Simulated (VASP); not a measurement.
Data:

```yaml
crystal:
  lattice:
    - [3.82064, 0.00000, 0.00000]
    - [0.00000, 3.82064, 0.00000]
    - [0.00000, 0.00000, 3.82064]
  atoms:
    - { symbol: Tl, position: [0.00000, 0.00000, 0.00000] }
    - { symbol: Cl, position: [0.50000, 0.50000, 0.50000] }
```

Method: SCAN meta-GGA, VASP's PBE PAW potentials (set 64) (plane waves; VASP 6.6.1). Settings: 520 eV cut-off, 7×7×7 Γ-centred mesh, Gaussian smearing of 0.050 eV, potentials Tl_d Cl.

Task: What does the run give for the energy per atom (σ→0)?

Result: 
```yaml
energy per atom (σ→0): -41.215 eV/atom
```

The absolute energy has meaning only against runs of the same code, potentials and settings.

The compound is TlCl in the CsCl type structure. It was relaxed first.
